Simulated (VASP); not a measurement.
# VASP 6.6.1 run: HfO₂

INCAR

```
SIGMA = 0.02
PREC = Accurate
NBANDS = 18
ISMEAR = -5
LCHARG = .FALSE.
LWAVE = .FALSE.
LREAL = .FALSE.
IBRION = -1
ISIF = 2
GGA = PE
EDIFF = 1E-7
ENCUT = 520
LASPH = .TRUE.
NELM = 85
NSW = 0
```

KPOINTS

```
KPOINTS created by Atomic Simulation Environment
0
Gamma
1 1 2
0 0 0
```

POSCAR

```
Hf O
 1.0000000000000000
    -0.0364527718000000    2.5180213707000001    2.5180213707000001
     2.5180213707000001   -0.0364527718000000    2.5180213707000001
     2.5180213707000001    2.5180213707000001   -0.0364527718000000
 Hf  O
   1   2
Cartesian
 -0.0000000000000000  0.0000000000000000  0.0000000000000000
  1.2552713575367758  1.2552713575367758  1.2552713575367758
  3.7443186120632248  3.7443186120632248  3.7443186120632252
```

The recommended PBE PAW datasets give the neutral cell 22 valence electrons.

Command

```
mpirun -np 1 vasp_std
```

Q: How does this run end, and what does it give?

A: VASP stopped before the first electronic step.

Standard output (part)

```
POSCAR found type information on POSCAR HfO
 POSCAR found :  2 types and       3 ions
 LDA part: xc-table for (Slater+PW92), standard interpolation
|     Your reciprocal lattice and k-lattice belong to different lattice       |
|     classes:                                                                |
|        The reciprocal lattice is rhombohedral (trigonal),                   |
|        whereas your k-lattice is base-centered monoclinic.                  |
|     Results are often still useful ...                                      |
|     EEEEEEE  RRRRRR   RRRRRR   OOOOOOO  RRRRRR      ###     ###     ###     |
|     E        R     R  R     R  O     O  R     R     ###     ###     ###     |
|     E        R     R  R     R  O     O  R     R     ###     ###     ###     |
|     EEEEE    RRRRRR   RRRRRR   O     O  RRRRRR       #       #       #      |
|     E        R    R   R    R   O     O  R    R      ###     ###     ###     |
|     EEEEEEE  R     R  R     R  OOOOOOO  R     R     ###     ###     ###     |
|     IBZKPT: tetrahedron method fails for NKPT<4. NKPT = 2                   |
|       ---->  I REFUSE TO CONTINUE WITH THIS SICK JOB ... BYE!!! <----       |
```

The fault: tetrahedra on too few k points.

The VASP run behind this (3 atoms in its input) lasted 0.9 s of wall time on one MPI rank of Intel Xeon Platinum 8488C. The host was shared with other jobs, which can slow a run.
